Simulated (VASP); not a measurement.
Data:

```xyz
2
Lattice="0.0000 1.9992 1.9992 1.9992 0.0000 1.9992 1.9992 1.9992 0.0000" Properties=species:S:1:pos:R:3 pbc="T T T"
Li     0.0000     0.0000     0.0000
H      1.9992     1.9992     1.9992
```

The numbers are results of PBE GGA, VASP's PBE PAW potentials (set 64) (plane waves; VASP), not measurements. Numerical set-up: 600 eV cut-off, 14×14×14 Γ-centred mesh, Gaussian smearing of 0.050 eV, potentials Li_sv H.

Each row applies one change to this cell, which was relaxed at other settings and keeps the small stress of the first row; at a fixed cut-off the stress holds a Pulay part, so it need not integrate to ΔE exactly. Stress is in GPa, positive when the cell is compressed; gaps are those on the k-mesh, and 0.00 means metallic.

| change | ΔE (meV/atom) | σxx | σyy | σzz | largest shear component, with its sign (GPa) | gap (eV) |
|---|---|---|---|---|---|---|
| none | 0.0 | 0.01 | 0.01 | 0.01 | 0.00 | 2.97 |
| isotropic strain of +0.5 % | 0.0 | -0.53 | -0.53 | -0.53 | 0.00 | 2.98 |
| isotropic strain of -0.5 % | 0.4 | 0.57 | 0.57 | 0.57 | 0.00 | 2.96 |
| isotropic strain of +1.0 % | 0.5 | -1.03 | -1.03 | -1.03 | 0.00 | 3.00 |
| isotropic strain of -1.0 % | 1.2 | 1.17 | 1.17 | 1.17 | 0.00 | 2.95 |
| isotropic strain of +1.5 % | 1.3 | -1.51 | -1.51 | -1.51 | 0.00 | 3.01 |
| isotropic strain of -1.5 % | 2.4 | 1.80 | 1.80 | 1.80 | 0.00 | 2.94 |
| isotropic strain of +2.0 % | 2.5 | -1.96 | -1.96 | -1.96 | 0.00 | 3.01 |
| isotropic strain of -2.0 % | 4.1 | 2.47 | 2.47 | 2.47 | 0.00 | 2.92 |
| isotropic strain of +2.5 % | 4.0 | -2.39 | -2.39 | -2.39 | 0.00 | 3.02 |
| isotropic strain of -2.5 % | (withheld) | (withheld) | (withheld) | (withheld) | (withheld) | (withheld) |
| isotropic strain of +3.0 % | 5.9 | -2.79 | -2.79 | -2.79 | 0.00 | 3.03 |
| isotropic strain of -3.0 % | (withheld) | (withheld) | (withheld) | (withheld) | (withheld) | (withheld) |

Fill in the missing entries.

- isotropic strain of -2.5 %, ΔE (meV/atom): 6.3
- isotropic strain of -2.5 %, σxx: 3.17
- isotropic strain of -2.5 %, σyy: 3.17
- isotropic strain of -2.5 %, σzz: 3.17
- isotropic strain of -2.5 %, largest shear component, with its sign (GPa): 0.00
- isotropic strain of -2.5 %, gap (eV): 2.91
- isotropic strain of -3.0 %, ΔE (meV/atom): 9.0
- isotropic strain of -3.0 %, σxx: 3.92
- isotropic strain of -3.0 %, σyy: 3.92
- isotropic strain of -3.0 %, σzz: 3.92
- isotropic strain of -3.0 %, largest shear component, with its sign (GPa): 0.00
- isotropic strain of -3.0 %, gap (eV): 2.90

Failed runs are left out, and for metals the shear rows, which the mesh's noise covers.

The compound is LiH in the rock salt structure.
